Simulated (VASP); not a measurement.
VASP input:

INCAR:
```
SYSTEM = InSb
PREC = Accurate
ENCUT = 400
EDIFF = 1E-6
NELM = 100
ALGO = Normal
LREAL = .FALSE.
LASPH = .TRUE.
ISMEAR = 0
SIGMA = 0.05
GGA = PE
LMAXMIX = 4
LWAVE = .FALSE.
LCHARG = .FALSE.
ISIF = 2
IBRION = 2
NSW = 40
EDIFFG = -0.01
```

### POSCAR
```
InSb
1
    0.0000000000     3.3048000000     3.3048000000
    3.3048000000     0.0000000000     3.3048000000
    3.3048000000     3.3048000000     0.0000000000
In Sb
1 1
Selective dynamics
Direct
 -0.0105906560   0.0105906560   0.0257201646 F F F
  0.2500000000   0.2500000000   0.2500000000 F F F
```

**KPOINTS**
```
Automatic mesh
0
Gamma
5 5 5
0 0 0
```

POTCAR, in this order: In_d Sb (PBE.64 set). Program: vasp_std.

What VASP printed:

### standard output
```
 POSCAR found type information on POSCAR InSb
 POSCAR found :  2 types and       2 ions
 Reading from existing POTCAR
 Reading from existing POTCAR
 LDA part: xc-table for (Slater+PW92), standard interpolation
 POSCAR, INCAR and KPOINTS ok, starting setup
 WAVECAR not read
 entering main loop
       N       E                     dE             d eps       ncg     rms          rms(c)
DAV:   1     0.999984617218E+02    0.99998E+02   -0.69791E+03  1638   0.115E+03
DAV:   2    -0.124662476091E+00   -0.10012E+03   -0.97647E+02  1703   0.277E+02
DAV:   3    -0.678278799260E+01   -0.66581E+01   -0.65922E+01  2113   0.819E+01
DAV:   4    -0.695263475338E+01   -0.16985E+00   -0.16977E+00  1999   0.158E+01
DAV:   5    -0.696047425870E+01   -0.78395E-02   -0.78393E-02  2372   0.271E+00    0.385E+00
DAV:   6    -0.686149230136E+01    0.98982E-01   -0.18941E-01  2142   0.714E+00    0.224E+00
DAV:   7    -0.684961153957E+01    0.11881E-01   -0.76813E-02  2107   0.283E+00    0.636E-01
DAV:   8    -0.685092534519E+01   -0.13138E-02   -0.82747E-03  1973   0.121E+00    0.243E-01
DAV:   9    -0.685164130802E+01   -0.71596E-03   -0.10145E-03  1981   0.320E-01    0.792E-02
DAV:  10    -0.685172607840E+01   -0.84770E-04   -0.70556E-05  1949   0.631E-02    0.329E-02
DAV:  11    -0.685177667916E+01   -0.50601E-04   -0.91634E-05  1788   0.641E-02    0.209E-02
DAV:  12    -0.685177742283E+01   -0.74367E-06   -0.12310E-06  1644   0.971E-03
   1 F= -.68517774E+01 E0= -.68517755E+01  d E =-.685178E+01
 reached required accuracy - stopping structural energy minimisation
```

### OUTCAR
```
------------------------ aborting loop because EDIFF is reached ----------------------------------------
  FORCE on cell =-STRESS in cart. coord.  units (eV):
  Direction    XX          YY          ZZ          XY          YZ          ZX
  --------------------------------------------------------------------------------------
  Total        0.3053061      0.3687563      0.3830230      0.0921250      0.7878386      0.3318444
  in kB        6.7761111      8.1843547      8.5009973      2.0446665     17.4856706      7.3651156
  external PRESSURE =       7.8204877 kB  Pullay stress =       0.0000000 kB
  volume of cell :       72.19
      direct lattice vectors                 reciprocal lattice vectors
     0.000000000  3.304800000  3.304800000    -0.151295086  0.151295086  0.151295086
     3.304800000  0.000000000  3.304800000     0.151295086 -0.151295086  0.151295086
     3.304800000  3.304800000  0.000000000     0.151295086  0.151295086 -0.151295086
  FREE ENERGIE OF THE ION-ELECTRON SYSTEM (eV)
  ---------------------------------------------------
  free  energy   TOTEN  =        -6.8517774228 eV

  energy  without entropy=       -6.8517735069  energy(sigma->0) =       -6.85177546

 reached required accuracy - stopping structural energy minimisation
```
(Selected blocks of OUTCAR.)

Task: The run ends quietly. Is anything wrong with it?

Result: The cause: selective dynamics freezes every atom. The run ends without an error. Against the sound run, the energy per atom (σ→0) rises by 0.025 eV/atom; the pressure increases by 0.23 GPa; the band gap increases by 0.22 eV. To mend it, correct POSCAR.
**POSCAR**
```
InSb
1
    0.0000000000     3.3048000000     3.3048000000
    3.3048000000     0.0000000000     3.3048000000
    3.3048000000     3.3048000000     0.0000000000
In Sb
1 1
Direct
 -0.0105906560   0.0105906560   0.0257201646
  0.2500000000   0.2500000000   0.2500000000
```
The mended run (PBE GGA, plane waves, VASP's PBE PAW potentials (set 64)) converges, and its OSZICAR ends with
```
  10 F= -.69011159E+01 E0= -.69008081E+01  d E =-.288522E-04
```

The compound is InSb in the zinc blende structure. The cell was not relaxed at this level, atoms are displaced from their ideal sites.
